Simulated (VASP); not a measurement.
## Driving VASP from ASE on BW

Do ASE scripts that read BW from different structure formats give one answer, and do several routes find one equilibrium volume? All runs use PBEsol. Left out of this account: 1 further run (fields: a reference on another mesh). The start is a cell from a database of measured crystal structures.

Main program and level: VASP 6.6.1; PBEsol; plane waves and PAW (B, W).

### Step 1. Starting point

Symmetry: I4_1/amd, No. 141, tetragonal system. Conventional cell: a = 3.115 Å, b = 3.115 Å, c = 16.930 Å, α = 90.00°, β = 90.00°, γ = 90.00°. Nearest to B lie 2 B at 1.74 Å and 7 W at 2.24 to 2.62 Å. Nearest to W lie 7 B at 2.24 to 2.62 Å. Farther neighbours are not listed.

Coordinates:

```xyz
8
Lattice="0.0000 -3.1150 0.0000 -3.1150 0.0000 0.0000 1.5575 -1.5575 -8.4650" Properties=species:S:1:pos:R:3 pbc="T T T"
B    -1.5575   -1.5575   -2.5056
B     0.0000   -1.5575   -6.7381
B     0.0000   -1.5575   -1.7269
B     0.0000   -3.1150   -5.9594
W    -1.5575   -1.5575   -5.1298
W    -1.5575   -3.1150   -0.8973
W    -1.5575   -3.1150   -7.5677
W     0.0000   -3.1150   -3.3352
```

### Step 2. A single point (PBEsol, through ASE)

A single point through ASE, with the structure read from a POSCAR.

Contents of run.py:

```python
import numpy as np
from ase.calculators.vasp import Vasp
from ase.io import read
from ase.dft.bandgap import bandgap

atoms = read('structure.vasp')

calc = Vasp(
    xc='pbesol',
    pp='PBE',
    prec='Accurate',
    encut=420,
    ediff=1e-06,
    nelm=100,
    ismear=-1,
    sigma=0.05,
    lreal=False,
    algo='Normal',
    nbands=26,
    lasph=True,
    lorbit=11,
    lwave=False,
    lcharg=False,
    kpar=8,
    isif=2,
    pp_version='64',
    setups={'B': '', 'W': ''},
    kpts=(10, 10, 10),
    gamma=True,
    txt='vasp.out',
)
atoms.calc = calc

print("energy (eV):", round(atoms.get_potential_energy(), 6))
print("Fermi level (eV):", round(calc.get_fermi_level(), 4))
print("forces (eV/A):")
print(np.round(atoms.get_forces(), 4))
print("stress (GPa, Voigt, tension positive):", np.round(atoms.get_stress() * 160.21766, 3))
gap, p1, p2 = bandgap(calc, direct=False)
print("gap on the mesh (eV):", round(gap, 4))
```

Contents of structure.vasp:

```
BW
1.0
    0.0000000000     -3.1150000000      0.0000000000
   -3.1150000000      0.0000000000      0.0000000000
    1.5575000000     -1.5575000000     -8.4650000000
B W
4 4
Direct
    0.3520000000      0.6480000000      0.2960000000
    0.1020000000      0.3980000000      0.7960000000
    0.3980000000      0.1020000000      0.2040000000
    0.6480000000      0.3520000000      0.7040000000
    0.1970000000      0.8030000000      0.6060000000
    0.9470000000      0.5530000000      0.1060000000
    0.5530000000      0.9470000000      0.8940000000
    0.8030000000      0.1970000000      0.3940000000
```

Potentials, in the order of the species: B and W (PBE family, release 64).

Command:

```
$ export ASE_VASP_COMMAND="mpirun -np 8 vasp_std"
$ python run.py
```

The program printed:

```text
energy (eV): -86.540801
Fermi level (eV): 9.3137
forces (eV/A):
[[ 0.     -0.     -2.1064]
 [ 0.     -0.     -2.1064]
 [-0.      0.      2.1064]
 [-0.      0.      2.1064]
 [ 0.     -0.      0.6243]
 [ 0.     -0.      0.6243]
 [-0.      0.     -0.6243]
 [-0.      0.     -0.6243]]
stress (GPa, Voigt, tension positive): [-0.929 -0.929 -6.04  -0.    -0.    -0.   ]
gap on the mesh (eV): 0.0
```

It took 15 s on 8 MPI ranks of Intel Xeon 6975P-C (Granite Rapids), shared host; peak memory 2.1 GiB; 97 s of CPU time.

Lines that name or quote the potential files are left out of all logs, and their timing lines are given in words.

The INCAR that ASE wrote:

```
ENCUT = 420.000000
SIGMA = 0.050000
EDIFF = 1.00e-06
ALGO = Normal
GGA = PS
PREC = Accurate
ISIF = 2
ISMEAR = -1
KPAR = 8
LORBIT = 11
NBANDS = 26
NELM = 100
LASPH = .TRUE.
LCHARG = .FALSE.
LWAVE = .FALSE.
LREAL = .FALSE.
```

The KPOINTS that ASE wrote:

```
KPOINTS created by Atomic Simulation Environment
0
Gamma
10 10 10
0 0 0
```

VASP's own log, vasp.out:

```text
[banner, memory and clock lines left out]
running    8 mpi-ranks, on    1 nodes
 distrk:  each k-point on    1 cores,    8 groups
 distr:  one band on    1 cores,    1 groups

 POSCAR found type information on POSCAR B W
 POSCAR found :  2 types and       8 ions
|                                                                             |
|           W    W    AA    RRRRR   N    N  II  N    N   GGGG   !!!           |
|           W    W   A  A   R    R  NN   N  II  NN   N  G    G  !!!           |
|           W    W  A    A  R    R  N N  N  II  N N  N  G       !!!           |
|           W WW W  AAAAAA  RRRRR   N  N N  II  N  N N  G  GGG   !            |
|           WW  WW  A    A  R   R   N   NN  II  N   NN  G    G                |
|           W    W  A    A  R    R  N    N  II  N    N   GGGG   !!!           |
|                                                                             |
|     For optimal performance we recommend to set                             |
|       NCORE = 2 up to number-of-cores-per-socket                            |
|     NCORE specifies how many cores store one orbital (NPAR=cpu/NCORE).      |
|     This setting can greatly improve the performance of VASP for DFT.       |
|     The default, NCORE=1 might be grossly inefficient on modern             |
|     multi-core architectures or massively parallel machines. Do your        |
|     Unfortunately you need to use the default for GW and RPA                |
|     calculations (for HF NCORE is supported but not extensively tested      |
|     yet).                                                                   |
|                                                                             |

|                                                                             |
|               ----> ADVICE to this user running VASP <----                  |
|                                                                             |
|     You enforced a specific xc type in the INCAR file but a different       |
|     [... a line on the potential file left out ...]
|     I HOPE YOU KNOW WHAT YOU ARE DOING!                                     |
|                                                                             |

 LDA part: xc-table for (Slater+PW92), standard interpolation
 POSCAR, INCAR and KPOINTS ok, starting setup
 FFT: planning ... GRIDC
 FFT: planning ... GRID_SOFT
 FFT: planning ... GRID
 WAVECAR not read
 entering main loop
       N       E                     dE             d eps       ncg     rms          rms(c)
DAV:   1     0.913748857273E+02    0.91375E+02   -0.14596E+04  5304   0.107E+03
DAV:   2    -0.829906119020E+02   -0.17437E+03   -0.16644E+03  6292   0.283E+02
DAV:   3    -0.951806539323E+02   -0.12190E+02   -0.11814E+02  7680   0.603E+01
DAV:   4    -0.954717137727E+02   -0.29106E+00   -0.28880E+00  7190   0.932E+00
DAV:   5    -0.954790694262E+02   -0.73557E-02   -0.73443E-02  7590   0.133E+00    0.607E+01
DAV:   6    -0.868908259208E+02    0.85882E+01   -0.38854E+01  7086   0.272E+01    0.247E+01
DAV:   7    -0.866193736892E+02    0.27145E+00   -0.39924E+00  7194   0.107E+01    0.760E+00
DAV:   8    -0.865575348544E+02    0.61839E-01   -0.12731E-01  6586   0.209E+00    0.635E-01
DAV:   9    -0.865534750395E+02    0.40598E-02   -0.13910E-02  7008   0.580E-01    0.141E-01
DAV:  10    -0.865532779610E+02    0.19708E-03   -0.19686E-03  6682   0.229E-01    0.420E-02
DAV:  11    -0.865532617143E+02    0.16247E-04   -0.32338E-04  6528   0.876E-02    0.258E-02
DAV:  12    -0.865532584437E+02    0.32706E-05   -0.98835E-06  7104   0.180E-02    0.492E-03
DAV:  13    -0.865532575930E+02    0.85075E-06   -0.45510E-06  6190   0.988E-03
   1 F= -.86553258E+02 E0= -.86540801E+02  d E =-.249137E-01
```

Parts of OUTCAR (step 2):

```text
ion  position               nearest neighbor table
   1  0.352  0.648  0.296-   3 1.74   3 1.74   6 2.24   6 2.24   8 2.35   8 2.35   8 2.35   8 2.35
                             5 2.62
   2  0.102  0.398  0.796-   4 1.74   4 1.74   5 2.24   5 2.24   7 2.35   7 2.35   7 2.35   7 2.35
                             6 2.62
   3  0.398  0.102  0.204-   1 1.74   1 1.74   8 2.24   8 2.24   6 2.35   6 2.35   6 2.35   6 2.35
                             7 2.62
   4  0.648  0.352  0.704-   2 1.74   2 1.74   7 2.24   7 2.24   5 2.35   5 2.35   5 2.35   5 2.35
                             8 2.62
   5  0.197  0.803  0.606-   2 2.24   2 2.24   4 2.35   4 2.35   4 2.35   4 2.35   1 2.62   8 2.84
                             8 2.84   8 2.84   8 2.84   7 2.89   7 2.89
   6  0.947  0.553  0.106-   1 2.24   1 2.24   3 2.35   3 2.35   3 2.35   3 2.35   2 2.62   7 2.84
                             7 2.84   7 2.84   7 2.84   8 2.89   8 2.89
   7  0.553  0.947  0.894-   4 2.24   4 2.24   2 2.35   2 2.35   2 2.35   2 2.35   3 2.62   6 2.84
                             6 2.84   6 2.84   6 2.84   5 2.89   5 2.89
   8  0.803  0.197  0.394-   3 2.24   3 2.24   1 2.35   1 2.35   1 2.35   1 2.35   4 2.62   5 2.84
                             5 2.84   5 2.84   5 2.84   6 2.89   6 2.89

  LATTYP: Found a body centered tetragonal cell.
 ALAT       =     3.1150000000
 C/A-ratio  =     5.4349919743

 Subroutine GETGRP returns: Found 16 space group operations
 (whereof  8 operations were pure point group operations)

The static configuration has the point symmetry D_2d.
 The point group associated with its full space group is D_4h.

 Found    102 irreducible k-points:

   k-points           NKPTS =    102   k-points in BZ     NKDIM =    102   number of bands    NBANDS=     26

   dimension x,y,z NGX =    24 NGY =   24 NGZ =   60
   dimension x,y,z NGXF=    48 NGYF=   48 NGZF=  120

   ENCUT  =  420.0 eV  30.87 Ry    5.56 a.u.   5.21  5.21 14.62*2*pi/ulx,y,z

   NELECT =      36.0000    total number of electrons

 k-points in reciprocal lattice and weights: KPOINTS created by Atomic Simulation Env
   0.00000000  0.00000000  0.00000000       0.001
   0.10000000  0.00000000  0.00000000       0.008
   0.20000000  0.00000000  0.00000000       0.008
   0.30000000  0.00000000  0.00000000       0.008
   0.40000000  0.00000000  0.00000000       0.008
   0.50000000  0.00000000  0.00000000       0.004
   0.10000000  0.10000000  0.00000000       0.004
   0.20000000  0.10000000  0.00000000       0.016
   0.30000000  0.10000000  0.00000000       0.016
[...]
-0.10000000  0.10000000  0.40000000       0.004
   0.00000000  0.00000000  0.50000000       0.001

 average (electrostatic) potential at core
       1 -24.2954       2 -24.2954       3 -24.2954       4 -24.2954       5 -36.5396
       6 -36.5396       7 -36.5396       8 -36.5396

 E-fermi :   9.3137

 k-point     1 :       0.0000    0.0000    0.0000
  band No.  band energies     occupation
    ...
     13       5.5603      2.00000
     14       5.9708      2.00000
     15       8.2149      2.00000
     16       8.2149      2.00000
     17       8.7321      1.99998
     18       9.4507      0.12122
     19       9.5845      0.00885
     20       9.6567      0.00210
     21       9.6567      0.00210
     22       9.9615      0.00000
    ...

 k-point     2 :       0.1000    0.0000    0.0000
  band No.  band energies     occupation
    ...
     15       7.6393      2.00000
     16       8.1434      2.00000
     17       8.5700      2.00000
     18       8.9609      1.99828
     19       9.3550      0.60850
     20       9.5394      0.02165
     21       9.6178      0.00455
     22      10.1560      0.00000
     23      10.8537      0.00000
     24      11.5442      0.00000
    ...

 k-point     3 :       0.2000    0.0000    0.0000
  band No.  band energies     occupation
    ...
     16       8.0757      2.00000
     17       8.2475      2.00000
     18       8.5058      2.00000
     19       8.7569      1.99997
     20       9.0101      1.99539
     21       9.5894      0.00803
     22      10.3951      0.00000
     23      10.8580      0.00000
     24      10.9377      0.00000
     25      11.9339      0.00000
    ...

  Total        0.4762668      0.4762668      3.0963736      0.0000000      0.0000000      0.0000000
  in kB        9.2900448      9.2900448     60.3977663      0.0000000      0.0000000      0.0000000
  external PRESSURE =      26.3259520 kB  Pullay stress =       0.0000000 kB

  energy-cutoff  :      420.00
  volume of cell :       82.14
      direct lattice vectors                 reciprocal lattice vectors
     0.000000000 -3.115000000  0.000000000     0.000000000 -0.321027287  0.059066745
    -3.115000000  0.000000000  0.000000000    -0.321027287  0.000000000 -0.059066745
     1.557500000 -1.557500000 -8.465000000     0.000000000  0.000000000 -0.118133491

 POSITION                                       TOTAL-FORCE (eV/Angst)
 -----------------------------------------------------------------------------------
     -1.55750     -1.55750     -2.50564         0.000000     -0.000000     -2.106352
     -0.00000     -1.55750     -6.73814         0.000000     -0.000000     -2.106352
      0.00000     -1.55750     -1.72686        -0.000000      0.000000      2.106352
      0.00000     -3.11500     -5.95936        -0.000000      0.000000      2.106352
     -1.55750     -1.55750     -5.12979         0.000000     -0.000000      0.624293
     -1.55750     -3.11500     -0.89729         0.000000     -0.000000      0.624293
     -1.55750     -3.11500     -7.56771        -0.000000      0.000000     -0.624293
     -0.00000     -3.11500     -3.33521        -0.000000      0.000000     -0.624293
 -----------------------------------------------------------------------------------
    total drift:                                0.000000     -0.000000      0.000000

  FREE ENERGIE OF THE ION-ELECTRON SYSTEM (eV)
  ---------------------------------------------------
  free  energy   TOTEN  =       -86.5532575930 eV

  energy  without entropy=      -86.5283439341  energy(sigma->0) =      -86.54080076

 total charge
# of ion       s       p       d       tot
------------------------------------------
    1        0.674   1.315   0.000   1.989
    2        0.674   1.315   0.000   1.989
    3        0.674   1.315   0.000   1.989
    4        0.674   1.315   0.000   1.989
    5        0.587   0.771   4.453   5.811
    6        0.587   0.771   4.453   5.811
    7        0.587   0.771   4.453   5.811
    8        0.587   0.771   4.453   5.811
--------------------------------------------------
tot          5.046   8.345  17.811  31.202

[... 3 further parts left out ...]
```

The PAW data sets were made with PBE, which is usual practice but a small mismatch for other functionals. At this level the cell is under a pressure of 2.6 GPa, so at these settings it is away from equilibrium. The data set W keeps the semicore shell frozen, which is cheaper and a little less accurate.

Numbers from this step:

```yaml
scf_cycles: 13
electrons: 36
bands: 26
irreducible_k_points: 102
symmetry_operations: 16
free_energy_toten: -86.5533 eV
energy_at_zero_smearing: -86.5408 eV
fermi_energy: 9.314 eV
pressure: 2.633 GPa
metallic: yes
```

Force by atom:

| atom | x (eV/Å) | y (eV/Å) | z (eV/Å) | size |
| --- | --- | --- | --- | --- |
| B1 | 0.00 | 0.00 | -2.11 | 2.11 |
| B2 | 0.00 | 0.00 | -2.11 | 2.11 |
| B3 | 0.00 | 0.00 | 2.11 | 2.11 |
| B4 | 0.00 | 0.00 | 2.11 | 2.11 |
| W5 | 0.00 | 0.00 | 0.62 | 0.62 |
| W6 | 0.00 | 0.00 | 0.62 | 0.62 |
| W7 | 0.00 | 0.00 | -0.62 | 0.62 |
| W8 | 0.00 | 0.00 | -0.62 | 0.62 |

The pressure is 2.63 GPa and the largest force 2.106 eV/Å, so the cell is not at a minimum at these settings.

(Continued in part 2 of 4.)

[Lines on the potential files, build, host, timing and source positions are cut from VASP's logs without a mark.]

[Logs are printed without paths, hosts, clocks, repeated set-up lines and the standing remarks that a program may print on its own settings, such as how far it seeks lower states.]

[Hosts, paths, dates, database ids (printed as entryN), source tags and the programs' standing remarks are cut or masked in the printed files.]

[A measured line is paired with the nearest computed mode of its activity, which favours agreement.]

[In band tables of VASP the shares of atoms and orbitals are scaled to a sum of 1 inside the atoms' spheres.]
